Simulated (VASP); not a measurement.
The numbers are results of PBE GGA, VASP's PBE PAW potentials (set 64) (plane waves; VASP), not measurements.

The input files of a VASP run:

**KPOINTS**
```
Regular mesh
0
Gamma
1 1 1
```

File POSCAR:
```
FeSi63
1
   10.9370747000     0.0000000000     0.0000000000
    0.0000000000    10.9370747000     0.0000000000
   -0.0000000000    -0.0000000000    10.9370747000
Si Fe
63 1
Direct
  0.5000000000   0.0000000000   0.0000000000
  0.6250000000   0.1250000000   0.1250000000
  0.7500000000   0.2500000000   0.0000000000
  0.8750000000   0.3750000000   0.1250000000
  0.7500000000   0.0000000000   0.2500000000
  0.8750000000   0.1250000000   0.3750000000
  0.0000000000   0.0000000000   0.0000000000
  0.1250000000   0.1250000000   0.1250000000
  0.2500000000   0.2500000000   0.0000000000
  0.3750000000   0.3750000000   0.1250000000
  0.5000000000   0.5000000000   0.0000000000
  0.6250000000   0.6250000000   0.1250000000
  0.7500000000   0.7500000000   0.0000000000
  0.8750000000   0.8750000000   0.1250000000
  0.2500000000   0.0000000000   0.2500000000
  0.3750000000   0.1250000000   0.3750000000
  0.5000000000   0.2500000000   0.2500000000
  0.6254290000   0.3793020000   0.3786580000
  0.7500000000   0.5000000000   0.2500000000
  0.8750000000   0.6250000000   0.3750000000
  0.5000000000   0.0000000000   0.5000000000
  0.6250000000   0.1250000000   0.6250000000
  0.7500000000   0.2500000000   0.5000000000
  0.8750000000   0.3750000000   0.6250000000
  0.7500000000   0.0000000000   0.7500000000
  0.8750000000   0.1250000000   0.8750000000
  0.0000000000   0.5000000000   0.0000000000
  0.1250000000   0.6250000000   0.1250000000
  0.2500000000   0.7500000000   0.0000000000
  0.3750000000   0.8750000000   0.1250000000
  0.0000000000   0.2500000000   0.2500000000
  0.1250000000   0.3750000000   0.3750000000
  0.2500000000   0.5000000000   0.2500000000
  0.3759740000   0.6267570000   0.3753710000
  0.5000000000   0.7500000000   0.2500000000
  0.6250000000   0.8750000000   0.3750000000
  0.0000000000   0.0000000000   0.5000000000
  0.1250000000   0.1250000000   0.6250000000
  0.2500000000   0.2500000000   0.5000000000
  0.3761170000   0.3793120000   0.6265250000
  0.6228090000   0.6212300000   0.6266010000
  0.7500000000   0.7500000000   0.5000000000
  0.8750000000   0.8750000000   0.6250000000
  0.2500000000   0.0000000000   0.7500000000
  0.3750000000   0.1250000000   0.8750000000
  0.5000000000   0.2500000000   0.7500000000
  0.6250000000   0.3750000000   0.8750000000
  0.7500000000   0.5000000000   0.7500000000
  0.8750000000   0.6250000000   0.8750000000
  0.0000000000   0.7500000000   0.2500000000
  0.1250000000   0.8750000000   0.3750000000
  0.0000000000   0.5000000000   0.5000000000
  0.1250000000   0.6250000000   0.6250000000
  0.2500000000   0.7500000000   0.5000000000
  0.3750000000   0.8750000000   0.6250000000
  0.0000000000   0.2500000000   0.7500000000
  0.1250000000   0.3750000000   0.8750000000
  0.2500000000   0.5000000000   0.7500000000
  0.3750000000   0.6250000000   0.8750000000
  0.5000000000   0.7500000000   0.7500000000
  0.6250000000   0.8750000000   0.8750000000
  0.0000000000   0.7500000000   0.7500000000
  0.1250000000   0.8750000000   0.8750000000
  0.4995110000   0.4974630000   0.5035510000
```

**INCAR**
```
! general
SYSTEM  = FeSi63
PREC    = Normal
ENCUT   = 400
LREAL   = Auto
LASPH   = .True.
ISYM    = 0
NELECT  = 259.0

! electronic loop
EDIFF   = 1E-5
NELM    = 100
NELMIN  = 4
ALGO    = Fast
LMAXMIX = 4

! smearing
ISMEAR  = 0
SIGMA   = 0.05

! functional
GGA     = PE

! spin
ISPIN   = 2
MAGMOM  = 63*0.0 3.0

! ions
IBRION  = 2
NSW     = 60
ISIF    = 2
EDIFFG  = -0.03

! output
LWAVE   = .True.
LCHARG  = .False.
LORBIT  = 10
```

POTCAR, in this order: Si Fe (PBE.64 set). Program: vasp_gam.

The cell is charged, with a uniform compensating background. The supercell is sampled at Γ alone, which is coarse: total energies, pressure and levels can be off, energies of defects by several tenths of an eV.

Task: Estimate the energy per atom (σ→0).

Result: 
```
Item                                Value
---------------------  ------------------
energy per atom (σ→0)  -525.2 kJ/mol-atom
```

### OSZICAR
```
...
  10 F= -.34837044E+03 E0= -.34834418E+03  d E =-.312982E-02  mag=     0.0082
       N       E                     dE             d eps       ncg     rms          rms(c)
DAV:   1    -0.348371082047E+03   -0.64023E-03   -0.28176E-02   672   0.307E-01    0.725E-02
RMM:   2    -0.348371258886E+03   -0.17684E-03   -0.11457E-03   664   0.943E-02    0.133E-01
RMM:   3    -0.348371182296E+03    0.76590E-04   -0.42921E-04   715   0.650E-02    0.547E-02
RMM:   4    -0.348371167262E+03    0.15034E-04   -0.90250E-05   545   0.260E-02    0.142E-02
RMM:   5    -0.348371167788E+03   -0.52655E-06   -0.23151E-05   422   0.138E-02
  11 F= -.34837117E+03 E0= -.34834486E+03  d E =-.724828E-03  mag=     0.0063
```

The cell is a supercell with a defect, built from Si (diamond): Fe_Si, charge +1. Its electron count, 259, is odd, so with whole occupations it would have a moment of at least 1 μB. The moment near zero in the log comes from fractional occupations, which the smearing spreads evenly over both spins. It isn't the defect's true spin state.
